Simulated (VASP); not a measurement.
OSZICAR of a VASP run on a silicon film on gold (28 Au and 24 Si atoms):

OSZICAR:
```
       N       E                     dE             d eps       ncg     rms          rms(c)
DAV:   1    -0.212672135849E+03   -0.21267E+03   -0.16483E-02  3376   0.205E-01    0.302E-01
DAV:   2    -0.213556451596E+03   -0.88432E+00   -0.40261E+00  3372   0.452E+00    0.276E+00
DAV:   3    -0.212673455499E+03    0.88300E+00   -0.19286E+00  3480   0.447E+00    0.431E-01
DAV:   4    -0.212669384786E+03    0.40707E-02   -0.17569E-02  2744   0.527E-01    0.197E-01
DAV:   5    -0.212668057968E+03    0.13268E-02   -0.62364E-03  2256   0.127E-01    0.299E-02
DAV:   6    -0.212668075348E+03   -0.17380E-04   -0.35996E-04  2152   0.399E-02    0.159E-02
DAV:   7    -0.212668078511E+03   -0.31629E-05   -0.17985E-05  2304   0.861E-03    0.117E-02
DAV:   8    -0.212668078302E+03    0.20852E-06   -0.13330E-05  1320   0.915E-03    0.920E-03
DAV:   9    -0.212668078748E+03   -0.44586E-06   -0.13219E-05  1624   0.467E-03    0.507E-03
DAV:  10    -0.212668077868E+03    0.88055E-06   -0.16961E-06  1224   0.309E-03
   1 F= -.21266808E+03 E0= -.21266711E+03  d E =-.289458E-02
```

### Question
Which electronic solver shows in the log?

### Answer
It is blocked Davidson (ALGO = Normal, or the opening steps of other solvers). The INCAR had ALGO = Normal.

### Question
Can the final energy be trusted as converged?

### Answer
The electronic loop converged. It ran with EDIFF = 1E-6, NELM = 100 (PBE GGA, plane waves, VASP's PBE PAW potentials (set 64)). This is a single-point run at fixed atoms, so the energy belongs to this geometry, which is not fully relaxed.

The cell is a stack of two materials on one in-plane lattice.
